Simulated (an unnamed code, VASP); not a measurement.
**Cross-check of Mo (111) between VASP and the unnamed code**

One calculation is typed for both programs; each brings its own data sets. How far apart do they land? Of the first pair: The structure shown is the start of the unnamed-code relaxation below; VASP solves that cell, so the two are compared at the walk's first step.

Method: plane waves, with VASP 6.6.1 beside it; PBE, in the unnamed code.

## Step 1: Set-up

The cell holds 13 atoms: 13 Mo. Cell: a = 4.455 Å, b = 4.455 Å, c = 26.912 Å, α = 90.0°, β = 90.0°, γ = 120.0°. Vacuum lies along c.

## Step 2: unnamed code: relaxation, PBE

The unnamed code runs on its default PAW (the set named soft_2) files.

The two programs are compared at the cell with which this relaxation starts, whose forces are those of its first step.

File input.yaml:

```yaml
crystal:
  lattice:
    - [4.4547727215, 0.0, 0.0]
    - [-2.2273863607, 3.8579463449, 0.0]
    - [0.0, 0.0, 26.9119200877]
  atoms:
    - { symbol: Mo, position: [0.0, 0.0, 0.2972660432] }
    - { symbol: Mo, position: [0.3333333333, 0.6666666667, 0.331055036] }
    - { symbol: Mo, position: [0.6666666667, 0.3333333333, 0.3648440288] }
    - { symbol: Mo, position: [0.0, 0.0, 0.3986330216] }
    - { symbol: Mo, position: [0.3333333333, 0.6666666667, 0.4324220144] }
    - { symbol: Mo, position: [0.6666666667, 0.3333333333, 0.4662110072] }
    - { symbol: Mo, position: [0.0, 0.0, 0.5] }
    - { symbol: Mo, position: [0.3333333333, 0.6666666667, 0.5337889928] }
    - { symbol: Mo, position: [0.6666666667, 0.3333333333, 0.5675779856] }
    - { symbol: Mo, position: [0.0, 0.0, 0.6013669784] }
    - { symbol: Mo, position: [0.3333333333, 0.6666666667, 0.6351559712] }
    - { symbol: Mo, position: [0.6666666667, 0.3333333333, 0.668944964] }
    - { symbol: Mo, position: [0.0, 0.0, 0.7027339568] }
hamiltonian:
  xc: pbe
kpoints:
  mp_grid: { grid: [12, 12, 1] }
scf:
  occupations: { method: methfessel_paxton, width: 0.1 }
  convergence: { dr2_threshold: 1.0e-09 }
efield:
  axis: 3
  dipole_correction: true
relax:
  f_tol: 0.01
  max_steps: 40
  constraints: [{ sites: [6] }]
output:
  write_potential: true
  write_density: true
  volumetric_format: npy
  elf: true
```

Command:

```sh
dft run input.yaml --threads 4 --pin off --max-ram 8192MiB --backend cpu --events-out ev --progress --plain --runs-dir out
```

Numbers of over 12 decimals in the logs are rounded to 6 here.

Output:

```text
Engine: dft, aarch64-unknown-linux-gnu
Pseudopotentials: kind: paw
Pseudopotential: Mo, paw, valence charge 14, recommended cutoff 420 eV (normal), Mo.paw
Functional definition: PBE
  parameter kappa = 0.804
  parameter beta = 0.066725
  exchange = pbe_x(kappa = kappa, mu = beta*pi^2/3)
  correlation = pbe_c(beta = beta)
Crystal: 13 atoms, lattice volume = 462.516 Å³
Basis set: ecut = 420 eV, 9095 PW (Γ), exchange–correlation on 60×60×360 points (8 copies of the dense FFT grid, shifted against one another)
Bands: 110, of which v1, the nominal top of the filled ones, is band 91 counted from 1 (90 counted from 0)
Symmetry: 6 space group operations
k-points: 19 of 144 (time reversal used)
Non-local potential: Mo, projectors of the file, l = 0: 3, l = 1: 2, l = 2: 2, l = 3: 1
PAW form: soft (Blöchl's): semilocal exchange-correlation on the pseudo side does not see the compensation charge
PAW one-centre angular grid: Mo, 590 points (default); XC on 64 Gauss nodes
Initial density: superposition of atomic densities (neutral atoms: chi_scale 0, normalization atom), corrected by the library's trained network
Initial wavefunctions: pseudopotential atomic-orbital guess
Functional: x = pbe(κ = 0.804, μ = 0.219515), c = pbe(β = 0.066725)
SCF iter   1: F=—  HF=-64421.177045 eV  |F-HF|=—  |Δ(HF+E_count)|=         —  Δρ=7.39e-3  dr2=2.06e0  ethr=1.77e-3  p=0.000 e·Å  D=1.40e-13 V/Å  ΔV_dip=-0.00 eV  dr2_dipole=3.56e-8  V_vac-E_F(+/−)=3.65/3.65 eV  ⟨swp⟩=9.0  Hψ=9846  notcnv=0
efield: sawtooth ramp at fractional position 0.9500 (placed from the atoms, in the widest stretch of the axis that holds none; the zero of the levels goes with the place), width 0.1000; the density the first Hamiltonian is built on has a dipole p = 0.000 e·Å; the dipole correction subtracts the counter field D = 1.40e-13 V/Å, which shifts the + side's vacuum level by -0.00 eV against the − side's; the planar-averaged density in the ramp window peaks in size at 5.9e-5 e/Å³
preconditioner: auto → LDOS  [metal: Δε(μ)=0.011 eV  Ē_g=3.792 eV  σ=0.100 eV  W_gap=0.10  n_scr=110 (ndim 8)  ℏωp=15.2 eV  f_vac=0.487  D(μ)=10.96/eV (n_scr^D=82)  β→1.0]
SCF iter   2: F=—  HF=-64421.150893 eV  |F-HF|=—  |Δ(HF+E_count)|=   2.62e-2  S|Δr|=    0.00e0  Δρ=5.12e-3  dr2=3.07e-1  ethr=1.13e-3  p=0.000 e·Å  D=1.34e-6 V/Å  ΔV_dip=-0.00 eV  dr2_dipole=2.08e-8  V_vac-E_F(+/−)=3.61/3.61 eV  ⟨swp⟩=2.0  Hψ=2562  notcnv=0  defer=156
SCF iter   3: F=—  HF=-64421.130513 eV  |F-HF|=—  |Δ(HF+E_count)|=   2.04e-2  S|Δr|=    0.00e0  Δρ=2.23e-3  dr2=5.35e-2  ethr=1.68e-4  p=0.000 e·Å  D=2.62e-7 V/Å  ΔV_dip=-0.00 eV  dr2_dipole=9.74e-10  V_vac-E_F(+/−)=3.61/3.61 eV  ⟨swp⟩=2.0  Hψ=2805  notcnv=0  defer=165
SCF iter   4: F=—  HF=-64421.125573 eV  |F-HF|=—  |Δ(HF+E_count)|=   4.94e-3  S|Δr|=    0.00e0  Δρ=2.70e-4  dr2=1.02e-3  ethr=2.94e-5  p=0.000 e·Å  D=2.12e-7 V/Å  ΔV_dip=-0.00 eV  dr2_dipole=8.07e-10  V_vac-E_F(+/−)=3.62/3.62 eV  ⟨swp⟩=2.2  Hψ=2632  notcnv=0  defer=165
SCF iter   5: F=—  HF=-64421.125519 eV  |F-HF|=—  |Δ(HF+E_count)|=   5.35e-5  S|Δr|=    0.00e0  Δρ=1.34e-4  dr2=2.02e-4  ethr=5.60e-7  p=0.000 e·Å  D=1.03e-7 V/Å  ΔV_dip=-0.00 eV  dr2_dipole=4.67e-10  V_vac-E_F(+/−)=3.62/3.62 eV  ⟨swp⟩=3.1  Hψ=3024  notcnv=0  defer=165
SCF iter   6: F=—  HF=-64421.125527 eV  |F-HF|=—  |Δ(HF+E_count)|=   7.48e-6  S|Δr|=    0.00e0  Δρ=6.03e-5  dr2=2.97e-5  ethr=1.11e-7  p=0.000 e·Å  D=5.92e-9 V/Å  ΔV_dip=-0.00 eV  dr2_dipole=1.51e-10  V_vac-E_F(+/−)=3.62/3.62 eV  ⟨swp⟩=2.0  Hψ=2501  notcnv=0  defer=165
SCF iter   7: F=—  HF=-64421.125546 eV  |F-HF|=—  |Δ(HF+E_count)|=   1.89e-5  S|Δr|=    0.00e0  Δρ=1.52e-5  dr2=1.72e-6  ethr=1.63e-8  p=-0.000 e·Å  D=-3.62e-8 V/Å  ΔV_dip=0.00 eV  dr2_dipole=1.48e-11  V_vac-E_F(+/−)=3.62/3.62 eV  ⟨swp⟩=2.0  Hψ=2640  notcnv=0  defer=165
SCF iter   8: F=—  HF=-64421.126207 eV  |F-HF|=—  |Δ(HF+E_count)|=   6.61e-4  S|Δr|=    0.00e0  Δρ=5.13e-6  dr2=1.89e-7  ethr=9.47e-10  p=-0.000 e·Å  D=-3.88e-8 V/Å  ΔV_dip=0.00 eV  dr2_dipole=3.17e-14  V_vac-E_F(+/−)=3.62/3.62 eV  ⟨swp⟩=2.2  Hψ=2913  notcnv=0  defer=7
SCF iter   9: F=—  HF=-64421.126207 eV  |F-HF|=—  |Δ(HF+E_count)|=   1.89e-7  S|Δr|=    0.00e0  Δρ=1.77e-6  dr2=3.18e-8  ethr=1.04e-10  p=-0.000 e·Å  D=-3.02e-8 V/Å  ΔV_dip=0.00 eV  dr2_dipole=2.09e-13  V_vac-E_F(+/−)=3.62/3.62 eV  ⟨swp⟩=2.9  Hψ=3132  notcnv=0  defer=7
SCF iter  10: F=—  HF=-64421.126207 eV  |F-HF|=—  |Δ(HF+E_count)|=   3.98e-8  S|Δr|=    0.00e0  Δρ=5.32e-7  dr2=5.10e-9  ethr=1.75e-11  p=-0.000 e·Å  D=-1.13e-8 V/Å  ΔV_dip=0.00 eV  dr2_dipole=6.00e-14  V_vac-E_F(+/−)=3.62/3.62 eV  ⟨swp⟩=2.5  Hψ=3125  notcnv=0  defer=7
SCF iter  11: F=-64421.126207 eV  HF=-64421.126207 eV  |F-HF|=4.58e-10  |Δ(HF+E_count)|=   1.49e-9  S|Δr|=    0.00e0  Δρ=2.73e-7  dr2=9.17e-10  ethr=1.00e-12  p=-0.000 e·Å  D=-3.60e-9 V/Å  ΔV_dip=0.00 eV  dr2_dipole=4.45e-16  V_vac-E_F(+/−)=3.62/3.62 eV  ⟨swp⟩=9.3  Hψ=12824  notcnv=0
[...]
SCF converged after 9 iterations
Stability not checked: this state was not tested for a lower state beside it, because cold or Methfessel-Paxton smearing, or corrected tetrahedra, fill the levels in a way that the test cannot read (fill_not_monotonic; see scf.lower_state_search)
Free energy (F): -64421.810335 eV
Harris-Foulkes:  -64421.810335 eV  (|F-HF|=1.82e-10)
Internal energy: -64421.808091 eV  (E = F + TS)
E sigma→0 (E₀):  -64421.809774 eV
Entropy (-TS):   -0.002244 eV (-0.173 meV/atom)
Fermi energy:    7.108675 eV
Step filling:    the computed levels leave a gap of 0.0070 eV = 0.1 smearing widths at the electron count; against every level under it full and every level over it empty, smearing changes F+E_penalty+E_count by -2.227 meV and its σ→0 estimate by -1.666 meV
Dipole field:    D = -0.000000 V/Å  (p = -0.000000 e·Å, saw-weighted, corrected)
Work function:   Φ+ = 3.8918 eV   Φ− = 3.8918 eV
Levels:          The Fermi level and band energies are counted from a zero that moves with the ramp; work functions are not
--- Per-component energies (eV) ---
  E_band       = -3229.576409
  E_kinetic    = 5725.570062
  E_local      = -258219.876380  (includes V_loc(G=0)·N_el)
  E_nonlocal   = 1863.256336
  E_hartree    = 126121.654338
  E_xc         = -2378.494847
  E_vxc        = -2967.699770  (∫ρ·V_xc dr)
  E_paw        = -41618.295593  (= ΣΔE_a)
  E_vpaw       = -1874.131005  (= ΣTr[D̂ρ^β])
  E_aug_tail   = 0.000558  (compensation charges beyond the density's cutoff)
  E_efield     = 0.000000  (sawtooth field / dipole correction)
  E_vefield    = 0.000000  (∫n·V_field dr)
  E_ewald      = 104084.377437
  E_smearing   = -0.002244  (= −TS)
  E_closure    = 0.000000  (closes the sum)
  Σ components = -64421.810335   (vs F -64421.810335, Δ=0.00e0)
--- Forces (eV/Å), atoms counted from 1 ---
  atom   1  Mo    -0.00000000     0.00000000     0.00325616
  atom   2  Mo     0.00000000     0.00000000     0.00312622
  atom   3  Mo    -0.00000000    -0.00000000     0.00345234
  atom   4  Mo    -0.00000000    -0.00000000     0.00342066
  atom   5  Mo     0.00000000     0.00000000    -0.00218379
  atom   6  Mo     0.00000000    -0.00000000     0.00026619
  atom   7  Mo    -0.00000000    -0.00000000     0.00000021
  atom   8  Mo    -0.00000000     0.00000000    -0.00026620
  atom   9  Mo     0.00000000    -0.00000000     0.00218371
  atom  10  Mo     0.00000000     0.00000000    -0.00342067
  atom  11  Mo     0.00000000     0.00000000    -0.00345238
  atom  12  Mo    -0.00000000     0.00000000    -0.00312628
  atom  13  Mo     0.00000000     0.00000000    -0.00325613
  max |Σ_I F_I| component: 4.58e-8 eV/Å
--- Band table (eV; the first three rows and the last of 19) ---
  k-point 0: bands = [... 87 lower, 5.9295, 5.9295, 6.1278, 6.4523, 7.2270, 8.1641, 8.3851, 8.3851, ... 15 higher]
  k-point 1: bands = [... 87 lower, 6.0266, 6.1246, 6.2236, 6.4769, 7.2469, 8.1318, 8.2336, 8.2923, ... 15 higher]
  k-point 2: bands = [... 87 lower, 6.2141, 6.4839, 6.5686, 6.5994, 7.3353, 7.8420, 7.9497, 8.1127, ... 15 higher]
  k-point 18: bands = [... 87 lower, 6.4641, 6.4641, 6.5005, 6.8586, 7.1305, 7.1305, 7.5421, 7.7048, ... 15 higher]
--- Relaxed structure (5 steps of the walk, 5 accepted, 0 SCFs on fresh bases) ---
  F+E_penalty+E_count = -64421.81033465 eV   max|allowed force component| = 3.452e-3 eV/Å
  atoms:
    - { symbol: Mo, position: [-1.7547215937377478e-18, -1.7547215937508784e-18, 0.305115] }
    - { symbol: Mo, position: [0.333333, 0.666667, 0.332492] }
    - { symbol: Mo, position: [0.666667, 0.333333, 0.359820] }
    - { symbol: Mo, position: [3.097300778857413e-19, 3.097300778880589e-19, 0.397248] }
    - { symbol: Mo, position: [0.333333, 0.666667, 0.430510] }
    - { symbol: Mo, position: [0.666667, 0.333333, 0.465341] }
    - { symbol: Mo, position: [0.0, 0.0, 0.5] }
    - { symbol: Mo, position: [0.333333, 0.666667, 0.534659] }
    - { symbol: Mo, position: [0.666667, 0.333333, 0.569490] }
    - { symbol: Mo, position: [-3.097303231081425e-19, -3.0973032311046013e-19, 0.602752] }
    - { symbol: Mo, position: [0.333333, 0.666667, 0.640180] }
    - { symbol: Mo, position: [0.666667, 0.333333, 0.667508] }
    - { symbol: Mo, position: [1.7547213502131527e-18, 1.7547213502262818e-18, 0.694885] }
```

Elapsed: 3.1 min, on 4 threads of Arm Neoverse V1, shared host; peak memory 1.8 GiB.

(Continued in part 2 of 3.)

[Lines on the potential files, build, host, timing and source positions are cut from VASP's logs without a mark.]

[Logs are printed without paths, hosts, clocks, repeated set-up lines and the standing remarks that a program may print on its own settings, such as how far it seeks lower states.]

[Hosts, paths, dates, database ids (printed as entryN), source tags and the programs' standing remarks are cut or masked in the printed files.]

[VASP runs that did not converge can be left out without a line of their own.]
